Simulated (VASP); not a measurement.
These are PBE GGA, VASP's PBE PAW potentials (set 64) (plane waves; VASP 6.6.1) values and carry that method's errors.

VASP input:

File KPOINTS:
```
K-points
0
Gamma
 5 8 1
```

File POSCAR:
```
Tl(100) slab
1
    5.6297146985     0.0000000000     0.0000000000
    0.0000000000     3.5929932520     0.0000000000
    0.0000000000     0.0000000000    28.0230544962
Tl
8
Direct
  0.2500000000   0.5000000000   0.3527905411
  0.7500000000   0.0000000000   0.3209591472
  0.2500000000   0.0000000000   0.4627703288
  0.7500000000   0.5000000000   0.4288394404
  0.2500000000   0.5000000000   0.5711605596
  0.7500000000   0.0000000000   0.5372296712
  0.2500000000   0.0000000000   0.6790408528
  0.7500000000   0.5000000000   0.6472094589
```

**INCAR**
```
SYSTEM = Tl(100) slab
PREC = Normal; ENCUT = 400; LREAL = .False.
LASPH = .True.
EDIFF = 1E-6; NELM = 100; NELMIN = 4
ALGO = Normal; LMAXMIX = 4
ISMEAR = 1; SIGMA = 0.1
GGA = PE
LWAVE = .False.; LCHARG = .False.; LORBIT = 11
LVHAR = .True.
DIPOL = 0.5 0.5 0.5
LDIPOL = .True.; IDIPOL = 3
```

POTCAR, in this order: Tl_d (PBE.64 set). Program: vasp_std. Read from the step before: WAVECAR.

The run wrote:

**OSZICAR**
```
       N       E                     dE             d eps       ncg     rms          rms(c)
DAV:   1    -0.171457791635E+02   -0.17146E+02   -0.28948E-05  1944   0.361E-02    0.477E-03
DAV:   2    -0.171457778709E+02    0.12926E-05   -0.97158E-06  1406   0.242E-02    0.190E-03
DAV:   3    -0.171457776682E+02    0.20268E-06   -0.17292E-06  1378   0.490E-03    0.105E-03
DAV:   4    -0.171457776319E+02    0.36229E-07   -0.23303E-07  1136   0.211E-03
   1 F= -.17145778E+02 E0= -.17147867E+02  d E =0.626919E-02
```

File OUTCAR:
```
------------------------ aborting loop because EDIFF is reached ----------------------------------------
  FORCE on cell =-STRESS in cart. coord.  units (eV):
  Direction    XX          YY          ZZ          XY          YZ          ZX
  --------------------------------------------------------------------------------------
  Total        1.0678937     -1.8920331     -0.2803349      0.0000000      0.0000000     -0.0000000
  in kB        3.0184247     -5.3478726     -0.7923727      0.0000000      0.0000000     -0.0000000
  external PRESSURE =      -1.0406069 kB  Pullay stress =       0.0000000 kB
  volume of cell :      566.84
      direct lattice vectors                 reciprocal lattice vectors
     5.629714698  0.000000000  0.000000000     0.177628895  0.000000000  0.000000000
     0.000000000  3.592993252  0.000000000     0.000000000  0.278319476  0.000000000
     0.000000000  0.000000000 28.023054496     0.000000000  0.000000000  0.035684904
 POSITION                                       TOTAL-FORCE (eV/Angst)
 -----------------------------------------------------------------------------------
      1.40743      1.79650      9.88627         0.000000     -0.000000      0.007616
      4.22229      0.00000      8.99426         0.000000      0.000000      0.003696
      1.40743      0.00000     12.96824        -0.000000      0.000000      0.008045
      4.22229      1.79650     12.01739         0.000000      0.000000      0.003706
      1.40743      1.79650     16.00566        -0.000000      0.000000     -0.003706
      4.22229      0.00000     15.05482         0.000000      0.000000     -0.008045
      1.40743      0.00000     19.02880        -0.000000      0.000000     -0.003696
      4.22229      1.79650     18.13679         0.000000      0.000000     -0.007616
 -----------------------------------------------------------------------------------
    total drift:                                0.000000      0.000000      0.000000
  FREE ENERGIE OF THE ION-ELECTRON SYSTEM (eV)
  ---------------------------------------------------
  free  energy   TOTEN  =       -17.1457776319 eV

  energy  without entropy=      -17.1520468229  energy(sigma->0) =      -17.14786736

 total charge

# of ion       s       p       d       tot
------------------------------------------
    1        1.191   0.352   9.635  11.178
    2        1.220   0.314   9.638  11.173
    3        1.178   0.370   9.637  11.185
    4        1.182   0.376   9.635  11.193
    5        1.182   0.376   9.635  11.193
    6        1.178   0.370   9.637  11.185
    7        1.220   0.314   9.638  11.173
    8        1.191   0.352   9.635  11.178
--------------------------------------------------
tot          9.542   2.825  77.090  89.458
```
(Selected blocks of OUTCAR.)

The cell is a thin slab with vacuum, built from Tl (hcp): (100) face.
